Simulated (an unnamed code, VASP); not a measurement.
**ZrC (rock-salt ZrC, displaced supercell) in two plane-wave programs**

Aim: how closely do two programs agree when they are given the same cell, functional and k mesh? Of the first pair: The structure shown is the start of the unnamed-code relaxation below; VASP solves that cell, so the two are compared at the walk's first step.

Method: plane waves, with VASP 6.6.1 beside it; PBE, in the unnamed code.

**1. Set-up**

The cell holds 64 atoms: 32 Zr and 32 C. Cell: a = 9.396 Å, b = 9.396 Å, c = 9.396 Å, α = 90.0°, β = 90.0°, γ = 90.0°. It derives from ZrC (rock-salt), repeated 2×2×2. As first built, before any earlier steps moved the atoms or strained the cell (in the runner's words): rock-salt ZrC (a = 4.698 A), 2 x 2 x 2 conventional cells; every coordinate displaced by a Gaussian of 0.02 A.

**2. The unnamed code: relaxation, PBE**

The unnamed code runs on its default PAW (the set named soft_2) files.

The two programs are compared at the cell with which this relaxation starts, whose forces are those of its first step.

Contents of input.yaml:

```yaml
crystal:
  lattice:
    - [9.396, 0.0, 0.0]
    - [0.0, 9.396, 0.0]
    - [0.0, 0.0, 9.396]
  atoms:
    - { symbol: Zr, position: [0.99777, 0.00055, 0.00323] }
    - { symbol: C, position: [0.24898, 0.0025, 0.00215] }
    - { symbol: Zr, position: [0.00016, 0.25204, 0.25095] }
    - { symbol: C, position: [0.24931, 0.25007, 0.25388] }
    - { symbol: Zr, position: [0.25167, 0.99907, 0.25056] }
    - { symbol: C, position: [0.99932, 0.00249, 0.25116] }
    - { symbol: Zr, position: [0.24812, 0.25328, 0.00154] }
    - { symbol: C, position: [0.99883, 0.24602, 0.00154] }
    - { symbol: Zr, position: [0.00062, 0.00153, 0.50206] }
    - { symbol: C, position: [0.2503, 0.00041, 0.4988] }
    - { symbol: Zr, position: [0.00132, 0.2522, 0.75038] }
    - { symbol: C, position: [0.25035, 0.25059, 0.74628] }
    - { symbol: Zr, position: [0.24952, 0.99662, 0.7469] }
    - { symbol: C, position: [0.9992, 0.99864, 0.75212] }
    - { symbol: Zr, position: [0.2493, 0.24811, 0.50374] }
    - { symbol: C, position: [0.99778, 0.2494, 0.49813] }
    - { symbol: Zr, position: [0.99775, 0.49838, 0.0042] }
    - { symbol: C, position: [0.25083, 0.49816, 0.00074] }
    - { symbol: Zr, position: [0.99805, 0.74706, 0.24781] }
    - { symbol: C, position: [0.2482, 0.74999, 0.25346] }
    - { symbol: Zr, position: [0.24806, 0.49879, 0.24892] }
    - { symbol: C, position: [0.00357, 0.50342, 0.24951] }
    - { symbol: Zr, position: [0.24956, 0.75044, 0.99941] }
    - { symbol: C, position: [0.00043, 0.75104, 0.00175] }
    - { symbol: Zr, position: [0.99957, 0.49974, 0.50185] }
    - { symbol: C, position: [0.24921, 0.49836, 0.49766] }
    - { symbol: Zr, position: [0.0012, 0.75012, 0.75013] }
    - { symbol: C, position: [0.25074, 0.75256, 0.75087] }
    - { symbol: Zr, position: [0.24943, 0.50095, 0.75019] }
    - { symbol: C, position: [0.99924, 0.50128, 0.75269] }
    - { symbol: Zr, position: [0.24895, 0.74799, 0.49977] }
    - { symbol: C, position: [0.99854, 0.75196, 0.49952] }
    - { symbol: Zr, position: [0.50027, 0.00086, 0.00101] }
    - { symbol: C, position: [0.7491, 0.00022, 0.99692] }
    - { symbol: Zr, position: [0.50072, 0.25188, 0.251] }
    - { symbol: C, position: [0.74883, 0.25008, 0.24961] }
    - { symbol: Zr, position: [0.75144, 0.99793, 0.25143] }
    - { symbol: C, position: [0.49978, 0.99783, 0.2492] }
    - { symbol: Zr, position: [0.75158, 0.24791, 0.9973] }
    - { symbol: C, position: [0.49889, 0.25068, 0.99849] }
    - { symbol: Zr, position: [0.49817, 0.00035, 0.5015] }
    - { symbol: C, position: [0.74794, 0.99857, 0.50131] }
    - { symbol: Zr, position: [0.50195, 0.24881, 0.75041] }
    - { symbol: C, position: [0.75215, 0.24639, 0.74742] }
    - { symbol: Zr, position: [0.7486, 0.99759, 0.74963] }
    - { symbol: C, position: [0.50081, 0.00032, 0.75122] }
    - { symbol: Zr, position: [0.74957, 0.25067, 0.50144] }
    - { symbol: C, position: [0.50037, 0.2507, 0.49833] }
    - { symbol: Zr, position: [0.49649, 0.49595, 0.00094] }
    - { symbol: C, position: [0.74821, 0.49724, 0.99762] }
    - { symbol: Zr, position: [0.49958, 0.74799, 0.24957] }
    - { symbol: C, position: [0.74806, 0.74677, 0.25176] }
    - { symbol: Zr, position: [0.75146, 0.49786, 0.24865] }
    - { symbol: C, position: [0.49916, 0.50205, 0.24898] }
    - { symbol: Zr, position: [0.75092, 0.75266, 0.00014] }
    - { symbol: C, position: [0.50163, 0.75195, 0.99807] }
    - { symbol: Zr, position: [0.49913, 0.49898, 0.50048] }
    - { symbol: C, position: [0.74722, 0.49831, 0.49893] }
    - { symbol: Zr, position: [0.50211, 0.74781, 0.74902] }
    - { symbol: C, position: [0.74849, 0.74976, 0.74844] }
    - { symbol: Zr, position: [0.75087, 0.49936, 0.75011] }
    - { symbol: C, position: [0.50001, 0.50305, 0.75192] }
    - { symbol: Zr, position: [0.7487, 0.74982, 0.49678] }
    - { symbol: C, position: [0.4989, 0.75233, 0.49978] }
kpoints:
  mp_grid: { grid: [2, 2, 2] }
hamiltonian:
  xc: pbe
scf:
  occupations: { method: fermi_dirac, width: 0.05 }
output:
  forces: true
relax:
  f_tol: 0.05
  max_steps: 99
  cell: {}
```

Launch:

```sh
dft run input.yaml --threads 8 --pin off --max-ram 15872MiB --backend cpu --events-out ev --progress --plain --runs-dir out
```

Numbers of over 12 decimals in the logs are rounded to 6 here.

The program printed:

```text
Engine: dft, aarch64-unknown-linux-gnu
Pseudopotentials: kind: paw
Pseudopotential: Zr, paw, valence charge 12, recommended cutoff 420 eV (normal), Zr.paw
Pseudopotential: C, paw, valence charge 4, recommended cutoff 420 eV (normal), C.paw
Functional definition: PBE
  parameter kappa = 0.804
  parameter beta = 0.066725
  exchange = pbe_x(kappa = kappa, mu = beta*pi^2/3)
  correlation = pbe_c(beta = beta)
Crystal: 64 atoms, lattice volume = 829.524 Å³
Basis set: ecut = 420 eV, 16279 PW (Γ), exchange–correlation on 128×128×128 points (8 copies of the dense FFT grid, shifted against one another)
Bands: 320, of which v1, the nominal top of the filled ones, is band 256 counted from 1 (255 counted from 0)
Symmetry: 1 space group operations
Space group: P1 (ITA 1), of the structure as read, at distance tolerance 9.4e-5 Å
k-points: 8
Non-local potential: Zr, projectors of the file, l = 0: 3, l = 1: 2, l = 2: 2, l = 3: 2
Non-local potential: C, projectors of the file, l = 0: 2, l = 1: 2, l = 2: 1
PAW form: soft (Blöchl's): semilocal exchange-correlation on the pseudo side does not see the compensation charge
PAW one-centre angular grid: Zr, 590 points (default); XC on 64 Gauss nodes
PAW one-centre angular grid: C, 110 points (default); XC on 64 Gauss nodes
Initial density: superposition of atomic densities (neutral atoms: chi_scale 0, normalization atom), corrected by the library's trained network
Initial wavefunctions: pseudopotential atomic-orbital guess
Functional: x = pbe(κ = 0.804, μ = 0.219515), c = pbe(β = 0.066725)
SCF iter   1: F=—  HF=-141968.310873 eV  |F-HF|=—  |Δ(HF+E_count)|=         —  Δρ=1.16e-3  dr2=2.56e-2  ethr=1.77e-3  ⟨swp⟩=4.0  Hψ=8791  notcnv=0  defer=109
preconditioner: auto → Kerker (q_TF=auto, 2.517 Å⁻¹)  [metal: Δε(μ)=0.014 eV  Ē_g=16.571 eV  σ=0.050 eV  W_gap=0.07  n_scr=250 (ndim 8)  ℏωp=27.3 eV  f_vac=0.000  D(μ)=22.35/eV (n_scr^D=146)]
SCF iter   2: F=—  HF=-141968.285639 eV  |F-HF|=—  |Δ(HF+E_count)|=   2.52e-2  Δρ=5.30e-4  dr2=5.81e-3  ethr=5.01e-6  ⟨swp⟩=2.0  Hψ=4833  notcnv=0  defer=264
SCF iter   3: F=—  HF=-141968.285931 eV  |F-HF|=—  |Δ(HF+E_count)|=   2.92e-4  Δρ=1.82e-4  dr2=1.19e-3  ethr=1.14e-6  ⟨swp⟩=2.0  Hψ=2547  notcnv=0  defer=264
SCF iter   4: F=—  HF=-141968.285871 eV  |F-HF|=—  |Δ(HF+E_count)|=   6.04e-5  Δρ=6.18e-5  dr2=6.68e-5  ethr=2.32e-7  ⟨swp⟩=2.1  Hψ=2733  notcnv=0  defer=264
SCF iter   5: F=—  HF=-141968.288272 eV  |F-HF|=—  |Δ(HF+E_count)|=   2.40e-3  Δρ=2.34e-5  dr2=1.35e-5  ethr=1.31e-8  ⟨swp⟩=2.4  Hψ=3961  notcnv=0  defer=264
SCF iter   6: F=—  HF=-141968.288271 eV  |F-HF|=—  |Δ(HF+E_count)|=   8.33e-7  Δρ=8.25e-6  dr2=6.80e-7  ethr=2.64e-9  ⟨swp⟩=2.0  Hψ=2720  notcnv=0  defer=264
SCF iter   7: F=—  HF=-141968.288271 eV  |F-HF|=—  |Δ(HF+E_count)|=   1.42e-8  Δρ=3.99e-6  dr2=2.25e-7  ethr=1.95e-11  ⟨swp⟩=4.0  Hψ=7226  notcnv=0
SCF iter   8: F=-141968.288271 eV  HF=-141968.288271 eV  |F-HF|=3.23e-9  |Δ(HF+E_count)|=   2.85e-8  Δρ=9.51e-7  dr2=9.18e-9  ethr=1.95e-11  ⟨swp⟩=3.0  Hψ=5682  notcnv=0
SCF 1 converged in 8 iterations: F = -141968.288271 eV  dr2 = 9.18e-9
  greatest PAW one-centre occupation: 0.996 electrons in one spin orbital (limit 2), on the Zr atom at site 44 (counted from 0), in its partial waves of l = 0
relax step   1: F+E_penalty+E_count = -141968.28827133 eV  Δ(F+E_penalty+E_count) = +0.000e0 eV  max|allowed force component| = 7.834e-1 eV/Å  Δτ_max = 0.0000 Å  P = +1.469 GPa  Ω = 829.524 Å³  (8 SCF iters, dr2 threshold 1.00e-7 eV, accepted)
Crystal: 64 atoms, lattice volume = 839.480 Å³
Basis set: ecut = 420 eV, 16375 PW (Γ), exchange–correlation on 128×128×128 points (8 copies of the dense FFT grid, shifted against one another)
Initial density: handed on by an earlier stage of this run
Initial wavefunctions: those handed on with the density
iter 1 solved again at ethr=4.38e-4 eV; its pass at ethr=3.10e-3 eV (dr2=2.24e0 eV) is discarded
SCF iter   1: F=—  HF=-141967.117229 eV  |F-HF|=—  |Δ(HF+E_count)|=         —  Δρ=1.17e-2  dr2=2.26e0  ethr=4.38e-4  ⟨swp⟩=7.6  Hψ=13735  notcnv=0  defer=13
preconditioner: auto → Kerker (q_TF=auto, 2.512 Å⁻¹)  [metal: Δε(μ)=0.024 eV  Ē_g=16.513 eV  σ=0.050 eV  W_gap=0.12  n_scr=250 (ndim 8)  ℏωp=27.1 eV  f_vac=0.000  D(μ)=21.68/eV (n_scr^D=146)]
SCF iter   2: F=—  HF=-141966.833093 eV  |F-HF|=—  |Δ(HF+E_count)|=   2.84e-1  Δρ=5.32e-3  dr2=4.04e-1  ethr=4.38e-4  ⟨swp⟩=2.4  Hψ=3521  notcnv=0  defer=96
SCF iter   3: F=—  HF=-141966.769982 eV  |F-HF|=—  |Δ(HF+E_count)|=   6.31e-2  Δρ=2.02e-3  dr2=8.52e-2  ethr=7.90e-5  ⟨swp⟩=1.5  Hψ=2787  notcnv=0  defer=181
SCF iter   4: F=—  HF=-141966.754104 eV  |F-HF|=—  |Δ(HF+E_count)|=   1.59e-2  Δρ=6.09e-4  dr2=5.24e-3  ethr=1.66e-5  ⟨swp⟩=2.0  Hψ=3004  notcnv=0  defer=181
SCF iter   5: F=—  HF=-141966.755042 eV  |F-HF|=—  |Δ(HF+E_count)|=   9.39e-4  Δρ=2.75e-4  dr2=1.12e-3  ethr=1.02e-6  ⟨swp⟩=2.0  Hψ=3399  notcnv=0  defer=183
[...]
atom  12  C      0.00005934     0.00016369     0.00006546
  atom  13  Zr    -0.00010122     0.00005390     0.00023501
  atom  14  C     -0.00002503     0.00013778    -0.00016590
  atom  15  Zr     0.00002741     0.00024559    -0.00007058
  atom  16  C      0.00005117    -0.00001138     0.00028890
  atom  17  Zr    -0.00003376    -0.00019834     0.00005844
  atom  18  C      0.00002914    -0.00012203     0.00010491
  atom  19  Zr     0.00014971    -0.00021757     0.00011460
  atom  20  C     -0.00013988    -0.00003846    -0.00019735
  atom  21  Zr    -0.00011309     0.00005184     0.00019077
  atom  22  C     -0.00008458     0.00013346    -0.00013540
  atom  23  Zr     0.00009003     0.00026408     0.00028038
  atom  24  C     -0.00005315     0.00001362    -0.00005074
  atom  25  Zr     0.00018304     0.00002169    -0.00004628
  atom  26  C     -0.00007631    -0.00003492     0.00009095
  atom  27  Zr    -0.00000799    -0.00006218     0.00018584
  atom  28  C     -0.00003404     0.00010692    -0.00003851
  atom  29  Zr     0.00006347    -0.00015083    -0.00031029
  atom  30  C      0.00006833     0.00025716    -0.00011730
  atom  31  Zr    -0.00009794     0.00001065     0.00002556
  atom  32  C      0.00008894    -0.00010540    -0.00008453
  atom  33  Zr    -0.00024307    -0.00007418     0.00008872
  atom  34  C      0.00017867     0.00001879    -0.00000451
  atom  35  Zr     0.00011750    -0.00015151     0.00007727
[...]
atom  57  Zr    -0.00013609    -0.00006487     0.00009949
  atom  58  C     -0.00002119     0.00012214    -0.00011120
  atom  59  Zr     0.00011418     0.00005370     0.00031720
  atom  60  C     -0.00012670     0.00006702     0.00014954
  atom  61  Zr    -0.00012121    -0.00008580     0.00026110
  atom  62  C      0.00008780    -0.00015156     0.00003019
  atom  63  Zr     0.00002562     0.00014918     0.00021771
  atom  64  C      0.00008304    -0.00007719    -0.00030731
  max |Σ_I F_I| component: 6.28e-6 eV/Å
--- Stress (GPa, compression-positive) ---
        0.005006      -0.002225      -0.000633
       -0.002225       0.019900      -0.003626
       -0.000633      -0.003626       0.008013
  P = ⅓ Tr σ = 0.0110 GPa (0.110 kbar)
--- Relaxed structure (4 steps of the walk, 3 accepted, 1 SCFs on fresh bases) ---
  F+E_penalty+E_count = -141968.70551118 eV   max|allowed force component| = 3.173e-4 eV/Å   (the final SCF, on the basis selected at the relaxed cell)
  cell:  # Å, volume = 834.2962 Å³
    - [9.414173, 7.766463295400207e-5, 2.210501337221423e-5]
    - [7.766463295400207e-5, 9.413700, 0.000126543]
    - [2.210501337221423e-5, 0.000126543, 9.414078]
  atoms:
    - { symbol: Zr, position: [0.999640, -0.000211597, 0.000144752] }
    - { symbol: C, position: [0.249639, -0.000210087, 0.000145766] }
    - { symbol: Zr, position: [-0.000359687, 0.249789, 0.250147] }
    - { symbol: C, position: [0.249641, 0.249788, 0.250146] }
    - { symbol: Zr, position: [0.249641, 0.999787, 0.250146] }
    - { symbol: C, position: [0.999641, -0.000213678, 0.250147] }
    - { symbol: Zr, position: [0.249640, 0.249788, 0.000147887] }
    - { symbol: C, position: [0.999642, 0.249788, 0.000144262] }
    - { symbol: Zr, position: [-0.000357964, -0.000210752, 0.500145] }
    - { symbol: C, position: [0.249641, -0.000210551, 0.500146] }
    - { symbol: Zr, position: [-0.000359918, 0.249790, 0.750148] }
    - { symbol: C, position: [0.249640, 0.249787, 0.750146] }
    - { symbol: Zr, position: [0.249641, 0.999788, 0.750145] }
    - { symbol: C, position: [0.999641, 0.999787, 0.750147] }
    - { symbol: Zr, position: [0.249641, 0.249787, 0.500147] }
    - { symbol: C, position: [0.999640, 0.249789, 0.500143] }
    - { symbol: Zr, position: [0.999640, 0.499790, 0.000145768] }
    - { symbol: C, position: [0.249640, 0.499790, 0.000144631] }
    - { symbol: Zr, position: [0.999640, 0.749790, 0.250145] }
    - { symbol: C, position: [0.249642, 0.749789, 0.250147] }
    - { symbol: Zr, position: [0.249641, 0.499788, 0.250145] }
    - { symbol: C, position: [-0.000358993, 0.499787, 0.250147] }
    - { symbol: Zr, position: [0.249640, 0.749787, 1.000143] }
    - { symbol: C, position: [-0.000359186, 0.749788, 0.000145591] }
    - { symbol: Zr, position: [0.999640, 0.499788, 0.500145] }
    - { symbol: C, position: [0.249641, 0.499788, 0.500145] }
    - { symbol: Zr, position: [-0.000359658, 0.749789, 0.750143] }
    - { symbol: C, position: [0.249641, 0.749787, 0.750146] }
    - { symbol: Zr, position: [0.249640, 0.499788, 0.750147] }
    - { symbol: C, position: [0.999640, 0.499786, 0.750147] }
    - { symbol: Zr, position: [0.249641, 0.749787, 0.500145] }
    - { symbol: C, position: [0.999640, 0.749789, 0.500146] }
    - { symbol: Zr, position: [0.499642, -0.000211948, 0.000144747] }
    - { symbol: C, position: [0.749639, -0.000212221, 1.000145] }
    - { symbol: Zr, position: [0.499640, 0.249788, 0.250146] }
    - { symbol: C, position: [0.749640, 0.249789, 0.250145] }
    - { symbol: Zr, position: [0.749641, 0.999788, 0.250145] }
    - { symbol: C, position: [0.499641, 0.999787, 0.250145] }
    - { symbol: Zr, position: [0.749640, 0.249788, 1.000146] }
    - { symbol: C, position: [0.499642, 0.249787, 1.000146] }
    - { symbol: Zr, position: [0.499640, -0.000212804, 0.500145] }
    - { symbol: C, position: [0.749640, 0.999788, 0.500146] }
    - { symbol: Zr, position: [0.499641, 0.249788, 0.750147] }
    - { symbol: C, position: [0.749641, 0.249787, 0.750145] }
    - { symbol: Zr, position: [0.749641, 0.999788, 0.750145] }
    - { symbol: C, position: [0.499641, -0.00021097, 0.750145] }
    - { symbol: Zr, position: [0.749641, 0.249789, 0.500147] }
    - { symbol: C, position: [0.499641, 0.249788, 0.500146] }
    - { symbol: Zr, position: [0.499640, 0.499789, 0.000145842] }
    - { symbol: C, position: [0.749640, 0.499788, 1.000146] }
    - { symbol: Zr, position: [0.499640, 0.749788, 0.250144] }
    - { symbol: C, position: [0.749641, 0.749788, 0.250145] }
    - { symbol: Zr, position: [0.749639, 0.499789, 0.250146] }
    - { symbol: C, position: [0.499640, 0.499788, 0.250145] }
    - { symbol: Zr, position: [0.749641, 0.749789, 0.00014445] }
    - { symbol: C, position: [0.499641, 0.749788, 1.000147] }
    - { symbol: Zr, position: [0.499641, 0.499788, 0.500145] }
    - { symbol: C, position: [0.749641, 0.499787, 0.500146] }
    - { symbol: Zr, position: [0.499640, 0.749788, 0.750143] }
    - { symbol: C, position: [0.749642, 0.749787, 0.750143] }
    - { symbol: Zr, position: [0.749641, 0.499789, 0.750144] }
    - { symbol: C, position: [0.499640, 0.499789, 0.750145] }
    - { symbol: Zr, position: [0.749641, 0.749788, 0.500144] }
    - { symbol: C, position: [0.499640, 0.749789, 0.500148] }
```

The job ended after 1.9 min (8 threads of Arm Neoverse V2, shared host).

(Continued in part 2 of 2.)

[Lines on the potential files, build, host, timing and source positions are cut from VASP's logs without a mark.]

[Logs are printed without paths, hosts, clocks, repeated set-up lines and the standing remarks that a program may print on its own settings, such as how far it seeks lower states.]

[Hosts, paths, dates, database ids (printed as entryN), source tags and the programs' standing remarks are cut or masked in the printed files.]

[VASP runs that did not converge can be left out without a line of their own.]
